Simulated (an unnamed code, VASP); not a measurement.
# InGaP2: VASP beside the unnamed code

Wanted: the spread between two codes on one cell, functional and k mesh. The cell is generated by rule, not measured, and may not be a known phase. The cell is taken from a series of runs on this material, whose earlier steps may have relaxed, scaled, displaced or heated it; both programs get it as it stands.

Method: plane waves, with VASP 6.6.1 beside it; LDA, in the unnamed code.

The structure was built from a prototype and need not be the compound's stable phase.

## 1. The starting structure

The structure is monoclinic, space group Cm (No. 8). Conventional cell: a = 11.226 Å, b = 15.845 Å, c = 9.700 Å, α = 90.00°, β = 125.25°, γ = 90.00°. Ga has 4 P at 2.35 to 2.37 Å nearest. Nearest to Ga lie 4 P at 2.34 to 2.38 Å. Ga has 4 P at 2.33 to 2.38 Å nearest. Nearest to Ga lie 4 P at 2.34 to 2.37 Å. Nearest to Ga lie 4 P at 2.34 to 2.39 Å. Nearest to In lie 4 P at 2.49 to 2.52 Å. It derives from GaP. Farther neighbours are not listed.

## 2. The unnamed code: single point, LDA

The unnamed code runs on its default PAW (the set named soft_2) files.

A single point takes one fixed geometry, so differences don't come from the geometry; what else differs is listed under the comparison.

input.yaml

```yaml
crystal:
  lattice:
    - [-5.6130549752, 5.5981822514, -5.6056182836]
    - [5.6204910074, 5.6047403654, 5.6047403654]
    - [5.605618943, -5.5973043332, -5.5973043332]
  atoms:
    - { symbol: Ga, position: [-0.0054710666, 0.0050227877, 8.50269e-05] }
    - { symbol: In, position: [0.2458043675, 0.4952552185, 0.2501953348] }
    - { symbol: Ga, position: [0.5092778129, 0.0043551591, 0.5033087582] }
    - { symbol: In, position: [0.75, 0.4966655556, 0.7459169999] }
    - { symbol: Ga, position: [0.75, 0.2420180481, -0.0008851721] }
    - { symbol: In, position: [0.0006639324, 0.7506134786, 0.2506265471] }
    - { symbol: In, position: [0.2471090947, 0.2511115856, 0.4965537727] }
    - { symbol: Ga, position: [0.5054710666, 0.7604938542, 0.7555560934] }
    - { symbol: In, position: [0.4993360676, 0.4999495462, -3.73853e-05] }
    - { symbol: Ga, position: [0.75, 0.008398524, 0.2486233767] }
    - { symbol: Ga, position: [-0.0029545355, 0.4915567649, 0.4965528288] }
    - { symbol: In, position: [0.2541956325, -0.000549149, 0.7543909672] }
    - { symbol: In, position: [0.2528909053, 0.7540024909, -0.000555322] }
    - { symbol: Ga, position: [0.5029545355, 0.2445113004, 0.2495073643] }
    - { symbol: In, position: [0.75, 0.75398478, 0.5036522801] }
    - { symbol: Ga, position: [-0.0092778129, 0.2450773462, 0.7440309453] }
    - { symbol: P, position: [-0.0135417499, 0.2398138465, -0.0137373304] }
    - { symbol: P, position: [0.267091908, 0.763310225, 0.2642839554] }
    - { symbol: P, position: [0.4978851478, 0.2363452156, 0.4870373358] }
    - { symbol: P, position: [0.75, 0.7608414975, 0.7633076063] }
    - { symbol: P, position: [0.75, 0.4816554363, -0.0023003626] }
    - { symbol: P, position: [-0.0152269076, 0.0009812383, 0.2374682674] }
    - { symbol: P, position: [0.254044227, 0.517224154, 0.5175332384] }
    - { symbol: P, position: [0.5135417499, 0.0033555964, 0.7498044195] }
    - { symbol: P, position: [0.5152269076, 0.7662081459, 0.0026951749] }
    - { symbol: P, position: [0.75, 0.2494365846, 0.2467203998] }
    - { symbol: P, position: [-0.0001721603, 0.7352307995, 0.5030468265] }
    - { symbol: P, position: [0.232908092, 0.246218317, 0.7471920473] }
    - { symbol: P, position: [0.245955773, 0.0131799271, 0.0134890115] }
    - { symbol: P, position: [0.5001721603, 0.4854029597, 0.2532189867] }
    - { symbol: P, position: [0.75, 0.0098686977, 0.4935658198] }
    - { symbol: P, position: [0.0021148522, 0.4884600678, 0.739152188] }
kpoints:
  mp_grid: { grid: [4, 4, 4] }
  band_path:
    path:
      - [[0.0, 0.0, 0.0], [0.5, 0.0, 0.0]]
      - [[0.0, 0.5, 0.0], [0.0, 0.0, 0.0], [0.0, 0.0, 0.5]]
      - [[0.5, 0.5, 0.5], [0.0, 0.0, 0.0]]
    npoints: 10
hamiltonian:
  xc: lda
scf:
  occupations: { method: fermi_dirac, width: 0.02 }
  n_extra_bands: 14
output:
  eigenvalues: true
  write_density: true
  write_potential: true
  elf: true
  volumetric_format: npy
```

Launch:

```bash
> dft run input.yaml --threads 2 --pin off --max-ram 92160MiB --backend cuda --devices 1 --max-vram 13GiB --events-out ev --progress --plain --runs-dir out
```

Numbers of over 12 decimals in the logs are rounded to 6 here.

Log:

```text
scf.n_extra_bands = 14 over 144 filled bands (N_el = 288.0): the run solves 158 bands
GPUs: using 1 of 1 available (devices: 1).
Engine: dft, x86_64-unknown-linux-gnu
Pseudopotentials: kind: paw
Pseudopotential: Ga, paw, valence charge 13, recommended cutoff 420 eV (normal), Ga.paw
Pseudopotential: In, paw, valence charge 13, recommended cutoff 420 eV (normal), In.paw
Pseudopotential: P, paw, valence charge 5, recommended cutoff 420 eV (normal), P.paw
Functional definition: SPW92
  exchange = slater_x
  correlation = pw_c
device memory: the entry about to start is reckoned to put 7.3 GiB on a device that reports 69.6 GiB free (of which the cap on the GPU budget leaves the run 13.0 GiB)
GPU FFT provider: cuFFT
GPU libraries: cuBLAS 13.8.2, cuFFT 12.4.0, cuSOLVER 12.3.4
Crystal: 32 atoms, lattice volume = 704.469 Å³
Basis set: ecut = 420 eV, 13811 PW (Γ)
Bands: 158, of which v1, the nominal top of the filled ones, is band 144 counted from 1 (143 counted from 0)
Symmetry: 2 space group operations
Space group: Cm (ITA 8), of the structure as read, at distance tolerance 8.9e-5 Å
k-points: 24 of 64 (time reversal used)
Non-local potential: Ga, projectors of the file, l = 0: 2, l = 1: 2, l = 2: 3, l = 3: 1
Non-local potential: In, projectors of the file, l = 0: 2, l = 1: 2, l = 2: 2, l = 3: 2
Non-local potential: P, projectors of the file, l = 0: 2, l = 1: 2, l = 2: 2
PAW form: soft (Blöchl's): semilocal exchange-correlation on the pseudo side does not see the compensation charge
PAW frozen core: Ga, regenerated for the run's functional, and the local potential with it (the file was generated under x = pbe(κ = 0.804, μ = 0.219515), c = pbe(β = 0.066725))
PAW frozen core: In, regenerated for the run's functional, and the local potential with it (the file was generated under x = pbe(κ = 0.804, μ = 0.219515), c = pbe(β = 0.066725))
PAW frozen core: P, regenerated for the run's functional, and the local potential with it (the file was generated under x = pbe(κ = 0.804, μ = 0.219515), c = pbe(β = 0.066725))
PAW one-centre angular grid: Ga, 590 points (default); XC on 64 Gauss nodes
PAW one-centre angular grid: In, 590 points (default); XC on 64 Gauss nodes
PAW one-centre angular grid: P, 110 points (default); XC on 64 Gauss nodes
Initial density: superposition of atomic densities (neutral atoms: chi_scale 0, normalization atom), corrected by the library's trained network
Initial wavefunctions: pseudopotential atomic-orbital guess
GPU buffer pool allocated for 373248 grid points (all kernels)
GPU transforms: local potential and band sums: pruned to the plane-wave sphere, on 72×72×72
Functional: x = slater, c = lda
SCF iter   1: F=—  HF=-84938.116679 eV  |F-HF|=—  |Δ(HF+E_count)|=         —  Δρ=7.57e-3  dr2=3.79e-1  ethr=1.77e-3  ⟨swp⟩=8.7  Hψ=17920  notcnv=0
preconditioner: auto → Resta (q_TF=auto, 2.350 Å⁻¹)  ε∞=4.5  [insulator: Δε(μ)=0.986 eV  Ē_g=12.691 eV  σ=0.020 eV  W_gap=1.00  n_scr=140 (ndim 8)  ℏωp=23.7 eV  f_vac=0.011  D(μ)=0.00/eV (n_scr^D=0)  ε∞_Penn≈4.5]
SCF iter   2: F=—  HF=-84937.994689 eV  |F-HF|=—  |Δ(HF+E_count)|=   1.22e-1  Δρ=3.56e-3  dr2=8.25e-2  ethr=1.32e-4  ⟨swp⟩=2.1  Hψ=5586  notcnv=0  defer=205
SCF iter   3: F=—  HF=-84937.971960 eV  |F-HF|=—  |Δ(HF+E_count)|=   2.27e-2  Δρ=6.17e-4  dr2=2.50e-3  ethr=2.86e-5  ⟨swp⟩=3.4  Hψ=7615  notcnv=0  defer=205
SCF iter   4: F=—  HF=-84937.972964 eV  |F-HF|=—  |Δ(HF+E_count)|=   1.00e-3  Δρ=3.79e-4  dr2=7.95e-4  ethr=8.69e-7  ⟨swp⟩=2.0  Hψ=7115  notcnv=0  defer=205
SCF iter   5: F=—  HF=-84937.970532 eV  |F-HF|=—  |Δ(HF+E_count)|=   2.43e-3  Δρ=9.00e-5  dr2=8.33e-5  ethr=2.76e-7  ⟨swp⟩=2.0  Hψ=7028  notcnv=0  defer=205
SCF iter   6: F=—  HF=-84937.971475 eV  |F-HF|=—  |Δ(HF+E_count)|=   9.42e-4  Δρ=3.00e-5  dr2=7.05e-6  ethr=2.89e-8  ⟨swp⟩=2.0  Hψ=4501  notcnv=0  defer=205
SCF iter   7: F=—  HF=-84937.971475 eV  |F-HF|=—  |Δ(HF+E_count)|=   5.42e-7  Δρ=7.37e-6  dr2=3.90e-7  ethr=2.45e-9  ⟨swp⟩=3.3  Hψ=8372  notcnv=0  defer=205
SCF iter   8: F=-84937.971475 eV  HF=-84937.971475 eV  |F-HF|=4.10e-8  |Δ(HF+E_count)|=   4.86e-8  Δρ=2.28e-6  dr2=4.04e-8  ethr=3.47e-11  ⟨swp⟩=10.7  Hψ=14363  notcnv=0
SCF 1 converged in 8 iterations: F = -84937.971475 eV  dr2 = 4.04e-8
  greatest PAW one-centre occupation: 0.994 electrons in one spin orbital (limit 2), on the Ga atom at site 10 (counted from 0), in its partial waves of l = 2
device memory: the entry about to start is reckoned to put 5.5 GiB on a device that reports 58.9 GiB free (of which the cap on the GPU budget leaves the run 13.0 GiB)
NSCF: frozen V_eff on 43 k-points
SCF converged after 8 iterations
Free energy (F): -84937.971475 eV
Harris-Foulkes:  -84937.971475 eV  (|F-HF|=4.10e-8)
Internal energy: -84937.971475 eV  (E = F + TS)
E sigma→0 (E₀):  -84937.971475 eV
Fermi energy:    7.735616 eV
--- Per-component energies (eV) ---
  E_band       = -878.933300
  E_kinetic    = 4021.101634
  E_local      = -28750.510787  (includes V_loc(G=0)·N_el)
  E_nonlocal   = 6943.539031
  E_hartree    = 12523.843912
  E_xc         = -3241.657872
  E_vxc        = -2257.284512  (∫ρ·V_xc dr)
  E_paw        = -56075.140915  (= ΣΔE_a)
  E_vpaw       = -5883.460202  (= ΣTr[D̂ρ^β])
  E_aug_tail   = -0.000723  (compensation charges beyond the density's cutoff)
  E_ewald      = -20377.127508
  E_core_change = 17.981754  (= ΣΔE_core)
  E_smearing   = -0.000000  (= −TS)
  E_closure    = -0.000000  (closes the sum)
  Σ components = -84937.971475   (vs F -84937.971475, Δ=0.00e0)
--- Band table (eV; the first three rows and the last of 24) ---
  k-point 0: bands = [... 140 lower, 6.3101, 7.1428, 7.2045, 7.2083, 8.2471, 8.6331, 8.6517, 8.6775, ... 10 higher]
  k-point 1: bands = [... 140 lower, 6.2622, 6.5516, 6.8516, 7.1079, 8.9039, 8.9521, 8.9637, 9.0393, ... 10 higher]
  k-point 2: bands = [... 140 lower, 6.0465, 6.1067, 6.8978, 6.9104, 9.2316, 9.2377, 9.4693, 9.4892, ... 10 higher]
  k-point 23: bands = [... 140 lower, 6.1575, 6.1947, 6.3059, 6.3490, 8.4082, 8.4780, 8.6668, 8.7191, ... 10 higher]
```

It took 23 s on 1 × NVIDIA H100 80GB HBM3 (shared by up to 6 runs) with 2 threads of AMD EPYC 7R13 (Zen 3), shared host; peak memory 2 GiB.

In the SCF lines HF is the Harris–Foulkes energy and dr2 the Hartree energy of the density residual, in eV; the loop may stop once dr2 is under the threshold and the program's other checks hold. Hψ counts applications of the Hamiltonian.

## 3. VASP: single point, LDA

The same cell, functional (in two slightly different forms), mesh and smearing now go to VASP, with its own data sets.

Lines of VASP's logs that name or quote its potential files are left out.

INCAR

```
SYSTEM = InGaP2
PREC = Accurate
ENCUT = 400
EDIFF = 1E-06
NELM = 120
ISMEAR = -1
SIGMA = 0.02
LREAL = Auto
ALGO = Normal
GGA = PW92
NBANDS = 168
LORBIT = 11
LWAVE = .FALSE.
LCHARG = .FALSE.
ISIF = 2
LASPH = .TRUE.
GGA_COMPAT = .FALSE.
EFERMI = MIDGAP
KPAR = 4
```

POSCAR

```
InGaP2
1.0
   -5.6130549752      5.5981822514     -5.6056182836
    5.6204910074      5.6047403654      5.6047403654
    5.6056189430     -5.5973043332     -5.5973043332
Ga In P
8 8 16
Direct
    0.9945289333      0.0050227876      0.0000850268
    0.5092778128      0.0043551591      0.5033087582
    0.7499999999      0.2420180481      0.9991148278
    0.5054710665      0.7604938542      0.7555560934
    0.7499999999      0.0083985240      0.2486233767
    0.9970454644      0.4915567649      0.4965528288
    0.5029545354      0.2445113004      0.2495073643
    0.9907221870      0.2450773462      0.7440309452
    0.2458043674      0.4952552184      0.2501953347
    0.7499999999      0.4966655556      0.7459169999
    0.0006639323      0.7506134786      0.2506265470
    0.2471090946      0.2511115856      0.4965537726
    0.4993360675      0.4999495462      0.9999626146
    0.2541956324      0.9994508510      0.7543909672
    0.2528909052      0.7540024908      0.9994446780
    0.7499999999      0.7539847800      0.5036522801
    0.9864582500      0.2398138465      0.9862626696
    0.2670919079      0.7633102250      0.2642839553
    0.4978851477      0.2363452156      0.4870373358
    0.7499999999      0.7608414974      0.7633076063
    0.7499999999      0.4816554363      0.9976996374
    0.9847730923      0.0009812383      0.2374682673
    0.2540442269      0.5172241540      0.5175332384
    0.5135417498      0.0033555964      0.7498044194
    0.5152269075      0.7662081458      0.0026951749
    0.7499999999      0.2494365846      0.2467203998
    0.9998278396      0.7352307994      0.5030468264
    0.2329080919      0.2462183170      0.7471920473
    0.2459557729      0.0131799270      0.0134890114
    0.5001721602      0.4854029597      0.2532189867
    0.7499999999      0.0098686977      0.4935658198
    0.0021148521      0.4884600678      0.7391521880
```

KPOINTS

```
Automatic mesh
0
Gamma
4 4 4
0 0 0
```

Potentials, in the order of the species: Ga_d, In_d and P (LDA family, release 64).

Launch:

```bash
> mpirun -np 4 vasp_std
```

Log:

```text
[banner, memory and clock lines left out]
running    4 mpi-ranks, on    1 nodes
[...]
|                                                                             |
|               ----> ADVICE to this user running VASP <----                  |
|                                                                             |
|     You enforced a specific xc type in the INCAR file but a different       |
|     [... a line on the potential file left out ...]
|     I HOPE YOU KNOW WHAT YOU ARE DOING!                                     |
|                                                                             |

 LDA part: xc-table for (Slater(with rela. corr.)+PW92), standard interpolation
 POSCAR, INCAR and KPOINTS ok, starting setup
[...]
entering main loop
       N       E                     dE             d eps       ncg     rms          rms(c)
DAV:   1     0.332217322198E+04    0.33222E+04   -0.10202E+05  8208   0.196E+03
DAV:   2     0.635979982636E+03   -0.26862E+04   -0.26158E+04  8112   0.583E+02
DAV:   3    -0.675170837282E+02   -0.70350E+03   -0.66204E+03  9360   0.251E+02
DAV:   4    -0.160061742643E+03   -0.92545E+02   -0.89756E+02 10088   0.823E+01
[...]
DAV:  14    -0.160346330856E+03   -0.38312E-05   -0.26557E-04 12576   0.110E-01    0.151E-02
DAV:  15    -0.160346335253E+03   -0.43967E-05   -0.65800E-05 11064   0.424E-02    0.197E-02
DAV:  16    -0.160346335502E+03   -0.24855E-06   -0.88644E-06  6832   0.170E-02
   1 F= -.16034634E+03 E0= -.16034634E+03  d E =-.160984E-12
```

Hardware: 4 MPI ranks of AMD EPYC 7R43 (Zen 3), shared host.

From OUTCAR (step 3):

```text
  Total       -0.0543134     -0.0962333     -0.0962333     -0.0016050      0.0038561     -0.0016050
  in kB       -0.1235253     -0.2188640     -0.2188640     -0.0036502      0.0087699     -0.0036504
  external PRESSURE =      -0.1870844 kB  Pullay stress =       0.0000000 kB

 POSITION                                       TOTAL-FORCE (eV/Angst)
 -----------------------------------------------------------------------------------
     -5.55364      5.59523     -5.54727         0.000415      0.000808      0.000531
     -0.01277      0.05827     -5.64758         0.000648      0.000239     -0.002176
      2.75113     -0.03726     -8.44012        -0.000437     -0.001409     -0.001409
      5.67247      2.86301     -2.80018         0.000415      0.000531      0.000808
     -2.76890      2.85409     -5.54876         0.000996      0.001715      0.001715
     -0.05019      5.55733     -5.61337        -0.002813     -0.003078      0.002197
     -0.05019      2.78948     -2.84552        -0.002813      0.002197     -0.003078
     -0.01277      2.75527     -8.34458         0.000648     -0.002176      0.000239
      2.80636      2.75142     -0.00253         0.000334      0.001055      0.000732
      2.76304      2.80719     -5.59566        -0.001578     -0.000300     -0.000300
      5.62001      2.80788      2.80044        -0.000128     -0.000002      0.001575
      2.80782      0.01141     -2.75715         0.000342     -0.000389      0.001335
      5.61257      0.00037     -5.59410        -0.000128      0.001575     -0.000002
      8.41942      2.80214     -0.04582         0.000334      0.000732      0.001055
[...]
-----------------------------------------------------------------------------------
    total drift:                               -0.005085      0.001025      0.001079

  FREE ENERGIE OF THE ION-ELECTRON SYSTEM (eV)
  ---------------------------------------------------
  free  energy   TOTEN  =      -160.3463355016 eV

  energy  without entropy=     -160.3463355016  energy(sigma->0) =     -160.34633550

[... 3 further parts left out ...]
[key lines of the parts left out:]
E-fermi :   5.6818
```

The run ends at a pressure of -0.02 GPa, with forces up to 0.011 eV/Å.

## 4. Differences

Known differences besides the potentials themselves: the cutoff is 420 eV in the unnamed code and 400 eV in VASP (PREC = Accurate, projectors in real space); VASP's log shows a relativistic correction to its local exchange, the unnamed code's none. Total energies have different zeros and are not compared.

The two programs side by side:

| quantity | unnamed code | VASP | difference |
| --- | --- | --- | --- |
| gap on the k mesh (eV) | 1.039 | 1.063 | -0.024 |

A gap on the mesh is an upper bound, since the band edges may lie between its points.

## 5. What came out

```yaml
difference_in_gap_on_the_k_mesh_single_point_lda: -0.024 eV
```

What this shows: The difference in gap on the k mesh is -0.024 eV (single point, LDA), within the 0.08 eV picked in this series as the mark of a large difference. How closely two codes agree says nothing of how well the functional describes the real material.

[Lines on the potential files, build, host, timing and source positions are cut from VASP's logs without a mark.]

[Logs are printed without paths, hosts, clocks, repeated set-up lines and the standing remarks that a program may print on its own settings, such as how far it seeks lower states.]

[Hosts, paths, dates, database ids (printed as entryN), source tags and the programs' standing remarks are cut or masked in the printed files.]

[VASP runs that did not converge can be left out without a line of their own.]
